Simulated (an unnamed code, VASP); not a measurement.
# Cross-check of Si7Ge17 (generalised stacking fault on (111) (glide set) of a Ge-Si solid solution) between VASP and the unnamed code

One calculation is typed for both programs; each brings its own data sets. How far apart do they land? The cell is taken from a series of runs on this material, whose earlier steps may have relaxed, scaled, displaced or heated it; both programs get it as it stands.

Method: plane waves, with VASP 6.6.1 beside it; PBE, in the unnamed code.

## Step 1: The starting structure

The cell holds 72 atoms: 51 Ge and 21 Si. Its edges and angles: a = 6.849 Å, b = 11.862 Å, c = 19.704 Å, α = 90.0°, β = 83.3°, γ = 90.0°. As first built, before any earlier steps moved the atoms or strained the cell (in the runner's words): diamond-structure Ge (a = 5.5919 A), cell with z along [111], 1 x 3 x 2 periods; the third cell vector is tilted by 0.333 of 1/2[11-2] and lengthened by 0.2 A, so the cell holds one fault (glide set); displaced by a Gaussian of 0.01 A; 21 of 72 Ge sites given to Si at random (lattice constant by Vegard's rule between Ge and Si). The structure's axis is c.

## Step 2: VASP: single point, PBE

With cell and atoms fixed, the geometry can't cause a difference; cores, projectors, grids and the points listed under the comparison can.

Lines of VASP's logs that name or quote its potential files are left out.

Input file INCAR:

```
SYSTEM = Si7Ge17
PREC = Accurate
ENCUT = 500
EDIFF = 1E-06
NELM = 120
ISMEAR = 0
SIGMA = 0.025
LREAL = Auto
ALGO = Normal
GGA = PE
NBANDS = 462
LORBIT = 11
LWAVE = .FALSE.
LCHARG = .FALSE.
ISIF = 2
LASPH = .TRUE.
GGA_COMPAT = .FALSE.
EFERMI = MIDGAP
```

Input file POSCAR:

```
Si7Ge17
1.0
    6.8486500000      0.0000000000      0.0000000000
    0.0000000000     11.8622100000      0.0000000000
    2.2828600000      0.0000000000     19.5709100000
Ge Si
51 21
Direct
    0.4915400000      0.1676200000      0.0209000000
    0.4499400000      0.1667700000      0.1449900000
    0.7706800000      0.1668300000      0.1854600000
    0.9519100000      0.9989900000      0.1437300000
    0.2274800000      0.0008700000      0.3104200000
    0.5496000000      0.0008500000      0.3505200000
    0.7701300000      0.5002100000      0.1862700000
    0.7291500000      0.4997600000      0.3085700000
    0.9508300000      0.3344900000      0.1451600000
    0.2711600000      0.3322400000      0.1860000000
    0.5498000000      0.3336500000      0.3501700000
    0.0475200000      0.1662300000      0.3506600000
    0.0068200000      0.1671300000      0.4749800000
    0.6063500000      0.1658500000      0.6801400000
    0.8272600000      0.0005400000      0.5157300000
    0.7839700000      0.0006000000      0.6396800000
    0.0662300000      0.9995400000      0.8044900000
    0.3844200000      0.0019400000      0.8456800000
    0.4928500000      0.8327800000      0.0208000000
    0.7708100000      0.8328300000      0.1860100000
    0.7324500000      0.8321600000      0.3085400000
    0.9964000000      0.6663500000      0.0211200000
    0.9523800000      0.6677200000      0.1441600000
    0.2705600000      0.6677000000      0.1858600000
    0.2316100000      0.6677400000      0.3095600000
    0.5496200000      0.6658600000      0.3507200000
    0.5107700000      0.6672700000      0.4747500000
    0.0471200000      0.5018500000      0.3502500000
    0.0056500000      0.4994700000      0.4745500000
    0.3300800000      0.5001100000      0.5161500000
    0.2839600000      0.5003400000      0.6385900000
    0.6068500000      0.4992900000      0.6811600000
    0.5647900000      0.5013400000      0.8038500000
    0.1065800000      0.3345700000      0.6798400000
    0.0626700000      0.3332900000      0.8046800000
    0.3855400000      0.3333400000      0.8455700000
    0.3423700000      0.3334000000      0.9694700000
    0.8844200000      0.1674300000      0.8461000000
    0.8454500000      0.1666900000      0.9689900000
    0.0488500000      0.8327600000      0.3493900000
    0.0069500000      0.8332200000      0.4745200000
    0.3264600000      0.8328700000      0.5149400000
    0.2848100000      0.8340500000      0.6395900000
    0.6080100000      0.8347300000      0.6802900000
    0.5655600000      0.8329900000      0.8049700000
    0.8270800000      0.6663700000      0.5150500000
    0.7865900000      0.6677400000      0.6396900000
    0.1062700000      0.6659600000      0.6802500000
    0.0659200000      0.6668900000      0.8043500000
    0.3847700000      0.6660700000      0.8457200000
    0.8856800000      0.8336800000      0.8452200000
    0.7287400000      0.1664500000      0.3086200000
    0.9937800000      0.0002100000      0.0209500000
    0.2693100000      0.9999000000      0.1851100000
    0.5076600000      0.0002200000      0.4744500000
    0.4933800000      0.5002100000      0.0206700000
    0.4547100000      0.4997100000      0.1440100000
    0.9933800000      0.3347000000      0.0208400000
    0.2291900000      0.3325600000      0.3095700000
    0.5073300000      0.3338800000      0.4741600000
    0.3279000000      0.1674000000      0.5156900000
    0.2896100000      0.1672700000      0.6398600000
    0.5654800000      0.1651800000      0.8039400000
    0.1045700000      0.9997300000      0.6808700000
    0.3440500000      0.9988300000      0.9689200000
    0.4531000000      0.8325400000      0.1446400000
    0.8281900000      0.3333400000      0.5163200000
    0.7871700000      0.3332200000      0.6392800000
    0.3444000000      0.6656700000      0.9691100000
    0.8832300000      0.4992000000      0.8467000000
    0.8453800000      0.5009900000      0.9697300000
    0.8428900000      0.8337400000      0.9690000000
```

Input file KPOINTS:

```
Automatic mesh
0
Gamma
5 3 2
0 0 0
```

PAW data sets: Ge_d and Si (PBE family, release 64).

The run is started by

```bash
export OMP_NUM_THREADS=3
mpirun -np 1 vasp_std
```

Numbers of over 12 decimals in the logs are rounded to 6 here.

What it wrote:

```text
[banner, memory and clock lines left out]
running    1 mpi-ranks, on    1 nodes
[...]
Offloading initialized ...    1 GPUs detected
[...]
LDA part: xc-table for (Slater+PW92), standard interpolation
 POSCAR, INCAR and KPOINTS ok, starting setup
[...]
entering main loop
       N       E                     dE             d eps       ncg     rms          rms(c)
DAV:   1     0.148849888969E+05    0.14885E+05   -0.28492E+05 15424   0.418E+03
DAV:   2     0.308067764115E+04   -0.11804E+05   -0.11491E+05 14784   0.105E+03
DAV:   3     0.212902930294E+03   -0.28678E+04   -0.27394E+04 14984   0.299E+02
DAV:   4    -0.304382193691E+03   -0.51729E+03   -0.48413E+03 17010   0.120E+02
[...]
DAV:  15    -0.340794782074E+03   -0.11875E-04   -0.66029E-05 21800   0.617E-02    0.400E-03
DAV:  16    -0.340794788969E+03   -0.68952E-05   -0.58825E-05 14576   0.253E-02    0.336E-03
DAV:  17    -0.340794788852E+03    0.11695E-06   -0.19214E-06  9776   0.147E-02
   1 F= -.34079479E+03 E0= -.34079479E+03  d E =-.120656E-07
```

From OUTCAR (step 2):

```text
 POSITION                                       TOTAL-FORCE (eV/Angst)
 -----------------------------------------------------------------------------------
      3.41410      1.98834      0.40903        -0.075400     -0.478034     -1.471521
      3.41247      1.97826      2.83759        -0.152734     -0.519571      0.004363
      5.70150      1.97897      3.62962         0.057262     -0.081295      0.372120
      6.84741     11.85023      2.81293         0.314694      0.111170     -0.154589
      2.26658      0.01032      6.07520         0.136187     -0.142717     -0.793525
      4.56421      0.01008      6.86000         0.246095      0.158572      0.278346
      5.69958      5.93360      3.64547        -0.301390      0.164171     -0.423485
      5.69812      5.92826      6.03900        -0.023625      0.043973      0.187408
      6.84328      3.96779      2.84091         0.035575     -0.095681     -0.583264
      2.28169      3.94110      3.64019         0.223032      0.635102      0.306546
      4.56478      3.95783      6.85315        -0.278889     -0.477668      0.211325
      1.12596      1.97186      6.86274        -0.295318      0.550507     -0.196136
      1.13102      1.98253      9.29579         0.307983      0.379631      0.205080
      5.70534      1.96735     13.31096        -0.137992      0.610515      0.335857
[...]
-----------------------------------------------------------------------------------
    total drift:                               -0.013432      0.006415      0.008837

  FREE ENERGIE OF THE ION-ELECTRON SYSTEM (eV)
  ---------------------------------------------------
  free  energy   TOTEN  =      -340.7947888521 eV

  energy  without entropy=     -340.7947888401  energy(sigma->0) =     -340.79478885
```

The run ends at a pressure of 2.02 GPa, with forces up to 2.0 eV/Å.

## Step 3: unnamed code: single point, PBE

The unnamed code runs on its default PAW (the set named soft_2) files.

The same cell, functional, mesh and smearing now go to the unnamed code, which takes its cutoff from its data sets.

Input file input.yaml:

```yaml
crystal:
  lattice:
    - [6.84865, 0.0, 0.0]
    - [0.0, 11.86221, 0.0]
    - [2.28286, 0.0, 19.57091]
  atoms:
    - { symbol: Ge, position: [0.49154, 0.16762, 0.0209] }
    - { symbol: Ge, position: [0.44994, 0.16677, 0.14499] }
    - { symbol: Ge, position: [0.77068, 0.16683, 0.18546] }
    - { symbol: Si, position: [0.72874, 0.16645, 0.30862] }
    - { symbol: Si, position: [0.99378, 0.00021, 0.02095] }
    - { symbol: Ge, position: [0.95191, 0.99899, 0.14373] }
    - { symbol: Si, position: [0.26931, 0.9999, 0.18511] }
    - { symbol: Ge, position: [0.22748, 0.00087, 0.31042] }
    - { symbol: Ge, position: [0.5496, 0.00085, 0.35052] }
    - { symbol: Si, position: [0.50766, 0.00022, 0.47445] }
    - { symbol: Si, position: [0.49338, 0.50021, 0.02067] }
    - { symbol: Si, position: [0.45471, 0.49971, 0.14401] }
    - { symbol: Ge, position: [0.77013, 0.50021, 0.18627] }
    - { symbol: Ge, position: [0.72915, 0.49976, 0.30857] }
    - { symbol: Si, position: [0.99338, 0.3347, 0.02084] }
    - { symbol: Ge, position: [0.95083, 0.33449, 0.14516] }
    - { symbol: Ge, position: [0.27116, 0.33224, 0.186] }
    - { symbol: Si, position: [0.22919, 0.33256, 0.30957] }
    - { symbol: Ge, position: [0.5498, 0.33365, 0.35017] }
    - { symbol: Si, position: [0.50733, 0.33388, 0.47416] }
    - { symbol: Ge, position: [0.04752, 0.16623, 0.35066] }
    - { symbol: Ge, position: [0.00682, 0.16713, 0.47498] }
    - { symbol: Si, position: [0.3279, 0.1674, 0.51569] }
    - { symbol: Si, position: [0.28961, 0.16727, 0.63986] }
    - { symbol: Ge, position: [0.60635, 0.16585, 0.68014] }
    - { symbol: Si, position: [0.56548, 0.16518, 0.80394] }
    - { symbol: Ge, position: [0.82726, 0.00054, 0.51573] }
    - { symbol: Ge, position: [0.78397, 0.0006, 0.63968] }
    - { symbol: Si, position: [0.10457, 0.99973, 0.68087] }
    - { symbol: Ge, position: [0.06623, 0.99954, 0.80449] }
    - { symbol: Ge, position: [0.38442, 0.00194, 0.84568] }
    - { symbol: Si, position: [0.34405, 0.99883, 0.96892] }
    - { symbol: Ge, position: [0.49285, 0.83278, 0.0208] }
    - { symbol: Si, position: [0.4531, 0.83254, 0.14464] }
    - { symbol: Ge, position: [0.77081, 0.83283, 0.18601] }
    - { symbol: Ge, position: [0.73245, 0.83216, 0.30854] }
    - { symbol: Ge, position: [0.9964, 0.66635, 0.02112] }
    - { symbol: Ge, position: [0.95238, 0.66772, 0.14416] }
    - { symbol: Ge, position: [0.27056, 0.6677, 0.18586] }
    - { symbol: Ge, position: [0.23161, 0.66774, 0.30956] }
    - { symbol: Ge, position: [0.54962, 0.66586, 0.35072] }
    - { symbol: Ge, position: [0.51077, 0.66727, 0.47475] }
    - { symbol: Ge, position: [0.04712, 0.50185, 0.35025] }
    - { symbol: Ge, position: [0.00565, 0.49947, 0.47455] }
    - { symbol: Ge, position: [0.33008, 0.50011, 0.51615] }
    - { symbol: Ge, position: [0.28396, 0.50034, 0.63859] }
    - { symbol: Ge, position: [0.60685, 0.49929, 0.68116] }
    - { symbol: Ge, position: [0.56479, 0.50134, 0.80385] }
    - { symbol: Si, position: [0.82819, 0.33334, 0.51632] }
    - { symbol: Si, position: [0.78717, 0.33322, 0.63928] }
    - { symbol: Ge, position: [0.10658, 0.33457, 0.67984] }
    - { symbol: Ge, position: [0.06267, 0.33329, 0.80468] }
    - { symbol: Ge, position: [0.38554, 0.33334, 0.84557] }
    - { symbol: Ge, position: [0.34237, 0.3334, 0.96947] }
    - { symbol: Ge, position: [0.88442, 0.16743, 0.8461] }
    - { symbol: Ge, position: [0.84545, 0.16669, 0.96899] }
    - { symbol: Ge, position: [0.04885, 0.83276, 0.34939] }
    - { symbol: Ge, position: [0.00695, 0.83322, 0.47452] }
    - { symbol: Ge, position: [0.32646, 0.83287, 0.51494] }
    - { symbol: Ge, position: [0.28481, 0.83405, 0.63959] }
    - { symbol: Ge, position: [0.60801, 0.83473, 0.68029] }
    - { symbol: Ge, position: [0.56556, 0.83299, 0.80497] }
    - { symbol: Ge, position: [0.82708, 0.66637, 0.51505] }
    - { symbol: Ge, position: [0.78659, 0.66774, 0.63969] }
    - { symbol: Ge, position: [0.10627, 0.66596, 0.68025] }
    - { symbol: Ge, position: [0.06592, 0.66689, 0.80435] }
    - { symbol: Ge, position: [0.38477, 0.66607, 0.84572] }
    - { symbol: Si, position: [0.3444, 0.66567, 0.96911] }
    - { symbol: Si, position: [0.88323, 0.4992, 0.8467] }
    - { symbol: Si, position: [0.84538, 0.50099, 0.96973] }
    - { symbol: Ge, position: [0.88568, 0.83368, 0.84522] }
    - { symbol: Si, position: [0.84289, 0.83374, 0.969] }
kpoints:
  mp_grid: { grid: [5, 3, 2] }
hamiltonian:
  xc: pbe
scf:
  occupations: { method: gaussian, width: 0.025 }
output:
  forces: true
  stress: true
  populations: true
  dos:
    method: { smearing: { sigma: 0.15 } }
    de: 0.1
    projected: { site_lists: { Ge: [Ge], Si: [Si] } }
  eigenvalues: true
```

The run is started by

```bash
dft run input.yaml --threads 4 --pin off --max-ram 15872MiB --backend cpu --events-out ev --progress --plain --runs-dir out
```

What it wrote:

```text
Engine: dft, aarch64-unknown-linux-gnu
Pseudopotentials: kind: paw
Pseudopotential: Ge, paw, valence charge 14, recommended cutoff 420 eV (normal), Ge.paw
Pseudopotential: Si, paw, valence charge 4, recommended cutoff 420 eV (normal), Si.paw
Functional definition: PBE
  parameter kappa = 0.804
  parameter beta = 0.066725
  exchange = pbe_x(kappa = kappa, mu = beta*pi^2/3)
  correlation = pbe_c(beta = beta)
Crystal: 72 atoms, lattice volume = 1589.943 Å³
Basis set: ecut = 420 eV, 31097 PW (Γ), exchange–correlation on 96×160×270 points (8 copies of the dense FFT grid, shifted against one another)
Bands: 479, of which v1, the nominal top of the filled ones, is band 399 counted from 1 (398 counted from 0)
Symmetry: 1 space group operations
Space group: P1 (ITA 1), of the structure as read, at distance tolerance 1.2e-4 Å
k-points: 16 of 30 (time reversal used)
Non-local potential: Ge, projectors of the file, l = 0: 2, l = 1: 2, l = 2: 3, l = 3: 1
Non-local potential: Si, projectors of the file, l = 0: 2, l = 1: 2, l = 2: 2
PAW form: soft (Blöchl's): semilocal exchange-correlation on the pseudo side does not see the compensation charge
PAW one-centre angular grid: Ge, 590 points (default); XC on 64 Gauss nodes
PAW one-centre angular grid: Si, 110 points (default); XC on 64 Gauss nodes
Initial density: superposition of atomic densities (neutral atoms: chi_scale 0, normalization atom), corrected by the library's trained network
Initial wavefunctions: pseudopotential atomic-orbital guess
Functional: x = pbe(κ = 0.804, μ = 0.219515), c = pbe(β = 0.066725)
SCF iter   1: F=—  HF=-232392.636119 eV  |F-HF|=—  |Δ(HF+E_count)|=         —  Δρ=1.50e-3  dr2=2.12e-1  ethr=1.77e-3  ⟨swp⟩=5.6  Hψ=27784  notcnv=0  defer=329
preconditioner: auto → Resta (q_TF=auto, 2.432 Å⁻¹)  ε∞=2.7  [insulator: Δε(μ)=0.232 eV  Ē_g=20.412 eV  σ=0.025 eV  W_gap=1.00  n_scr=394 (ndim 8)  ℏωp=26.3 eV  f_vac=0.028  D(μ)=0.00/eV (n_scr^D=0)  ε∞_Penn≈2.7]
SCF iter   2: F=—  HF=-232392.597127 eV  |F-HF|=—  |Δ(HF+E_count)|=   3.90e-2  Δρ=1.11e-3  dr2=1.53e-1  ethr=2.65e-5  ⟨swp⟩=2.0  Hψ=15211  notcnv=0  defer=1121
SCF iter   3: F=—  HF=-232392.582426 eV  |F-HF|=—  |Δ(HF+E_count)|=   1.47e-2  Δρ=6.49e-4  dr2=1.61e-2  ethr=1.91e-5  ⟨swp⟩=2.2  Hψ=7812  notcnv=0  defer=1121
SCF iter   4: F=—  HF=-232392.582847 eV  |F-HF|=—  |Δ(HF+E_count)|=   4.21e-4  Δρ=2.87e-4  dr2=2.83e-3  ethr=2.02e-6  ⟨swp⟩=2.0  Hψ=12920  notcnv=0  defer=1121
SCF iter   5: F=—  HF=-232392.582268 eV  |F-HF|=—  |Δ(HF+E_count)|=   5.79e-4  Δρ=1.40e-4  dr2=3.42e-4  ethr=3.54e-7  ⟨swp⟩=2.0  Hψ=12859  notcnv=0  defer=1121
SCF iter   6: F=—  HF=-232392.582519 eV  |F-HF|=—  |Δ(HF+E_count)|=   2.51e-4  Δρ=7.75e-5  dr2=4.06e-4  ethr=4.29e-8  ⟨swp⟩=2.0  Hψ=13015  notcnv=0  defer=1122
SCF iter   7: F=—  HF=-232392.582454 eV  |F-HF|=—  |Δ(HF+E_count)|=   6.46e-5  Δρ=3.41e-5  dr2=2.35e-5  ethr=4.29e-8  ⟨swp⟩=3.0  Hψ=12753  notcnv=0  defer=1122
SCF iter   8: F=—  HF=-232392.582462 eV  |F-HF|=—  |Δ(HF+E_count)|=   8.37e-6  Δρ=1.43e-5  dr2=5.09e-5  ethr=2.95e-9  ⟨swp⟩=2.0  Hψ=13976  notcnv=0  defer=1185
SCF iter   9: F=—  HF=-232392.582460 eV  |F-HF|=—  |Δ(HF+E_count)|=   2.62e-6  Δρ=8.21e-6  dr2=3.03e-6  ethr=2.95e-9  ⟨swp⟩=2.0  Hψ=7820  notcnv=0  defer=1185
SCF iter  10: F=—  HF=-232392.582460 eV  |F-HF|=—  |Δ(HF+E_count)|=   5.44e-8  Δρ=2.76e-6  dr2=9.76e-7  ethr=3.79e-10  ⟨swp⟩=2.0  Hψ=12863  notcnv=0  defer=1185
SCF iter  11: F=—  HF=-232392.582460 eV  |F-HF|=—  |Δ(HF+E_count)|=   3.84e-8  Δρ=1.32e-6  dr2=1.24e-7  ethr=1.22e-10  ⟨swp⟩=2.0  Hψ=7915  notcnv=0  defer=1185
SCF iter  12: F=-232392.582460 eV  HF=-232392.582460 eV  |F-HF|=1.43e-8  |Δ(HF+E_count)|=   3.77e-8  Δρ=5.22e-7  dr2=2.23e-8  ethr=1.25e-11  ⟨swp⟩=9.6  Hψ=32109  notcnv=0
SCF 1 converged in 12 iterations: F = -232392.582460 eV  dr2 = 2.23e-8
  greatest PAW one-centre occupation: 0.998 electrons in one spin orbital (limit 2), on the Ge atom at site 61 (counted from 0), in its partial waves of l = 2
SCF converged after 12 iterations
Free energy (F): -232392.582460 eV
Harris-Foulkes:  -232392.582460 eV  (|F-HF|=1.43e-8)
Internal energy: -232392.582460 eV  (E = F + TS)
E sigma→0 (E₀):  -232392.582460 eV
Entropy (-TS):   -0.000000 eV (-0.000 meV/atom)
Fermi energy:    8.213694 eV
--- Per-component energies (eV) ---
  E_band       = -7839.027922
  E_kinetic    = 6525.532571
  E_local      = -145958.388019  (includes V_loc(G=0)·N_el)
  E_nonlocal   = 21898.983977
  E_hartree    = 65001.429732
  E_xc         = -5010.689065
  E_vxc        = -4274.369740  (∫ρ·V_xc dr)
  E_paw        = -113791.627245  (= ΣΔE_a)
  E_vpaw       = -16033.671825  (= ΣTr[D̂ρ^β])
  E_aug_tail   = 0.015737  (compensation charges beyond the density's cutoff)
  E_ewald      = -61057.840148
  E_smearing   = -0.000000  (= −TS)
  E_closure    = 0.000000  (closes the sum)
  Σ components = -232392.582460   (vs F -232392.582460, Δ=0.00e0)
[...]
k-point 15: bands = [... 395 lower, 6.7355, 6.8436, 7.0037, 7.0963, 8.4428, 8.6467, 8.8801, 8.9039, ... 76 higher]
--- Löwdin populations: 72 sites ---
  site symbol       q [e]
     0     Ge     14.0044
     1     Ge     13.9826
     2     Ge     13.9835
     3     Si      3.9029
     4     Si      3.9572
     5     Ge     14.0041
     6     Si      3.9207
     7     Ge     13.9915
     8     Ge     14.0138
     9     Si      3.9255
    10     Si      3.9800
    11     Si      3.9190
    12     Ge     13.9851
    13     Ge     13.9710
    14     Si      3.9429
    15     Ge     13.9835
    16     Ge     14.0045
    17     Si      3.9069
    18     Ge     14.0312
    19     Si      3.9408
    20     Ge     14.0095
    21     Ge     14.0060
    22     Si      3.9605
    23     Si      3.9392
[...]
64     Ge     13.9755
    65     Ge     13.9858
    66     Ge     13.9848
    67     Si      3.9365
    68     Si      3.9208
    69     Si      3.9786
    70     Ge     13.9856
    71     Si      3.9456
  spilling = 0.002215 (of n_electrons = 798.000000)
```

It took 20 min on 4 threads of Arm Neoverse V2, shared host; peak memory 9 GiB.

## Step 4: Side by side

Known differences besides the potentials themselves: the cutoff is 420 eV in the unnamed code and 500 eV in VASP (PREC = Accurate, projectors in real space). Total energies have different zeros and are not compared.

Compared:

```
              quantity  unnamed  VASP  difference
        pressure (GPa)    2.16   2.02       +0.15
gap on the k mesh (eV)   0.165  0.168      -0.003
```

Forces on 10 of the 72 atoms, those with the largest forces and the largest differences (eV/Å; atoms numbered as in POSCAR):

```
atom        unnamed x, y, z           VASP x, y, z
 Ge4   0.310, 0.111, -0.150   0.315, 0.111, -0.155
Ge22  -0.129, 0.138, -1.956  -0.129, 0.137, -1.960
Ge37   -0.141, 0.381, 1.575   -0.141, 0.383, 1.580
Ge39    0.243, 0.079, 1.870    0.246, 0.079, 1.874
Si52    0.059, 0.069, 0.086    0.056, 0.071, 0.083
Si53  0.162, -0.368, -1.900  0.163, -0.366, -1.897
Si65   -0.362, 0.167, 1.675   -0.361, 0.167, 1.676
Si69   0.225, -0.250, 1.591   0.222, -0.250, 1.593
Si71  -0.274, -0.358, 1.284  -0.276, -0.356, 1.289
Si72    0.305, 0.244, 1.600    0.305, 0.245, 1.603
```

The forces differ by 2.0 meV/Å r.m.s., which is 0.4 % of the r.m.s. force of 0.469 eV/Å (both taken over all components). A gap on the mesh is an upper bound, since the band edges may lie between its points.

## Step 5: Outcome

- r.m.s. force difference (single point, PBE): 0.43 % of the r.m.s. force

In words: The r.m.s. force difference is 0.43 % of the r.m.s. force (single point, PBE), within the 3 % picked in this series as the mark of a large difference. How closely two codes agree says nothing of how well the functional describes the real material.

[Lines on the potential files, build, host, timing and source positions are cut from VASP's logs without a mark.]

[Logs are printed without paths, hosts, clocks, repeated set-up lines and the standing remarks that a program may print on its own settings, such as how far it seeks lower states.]

[Hosts, paths, dates, database ids (printed as entryN), source tags and the programs' standing remarks are cut or masked in the printed files.]

[VASP runs that did not converge can be left out without a line of their own.]
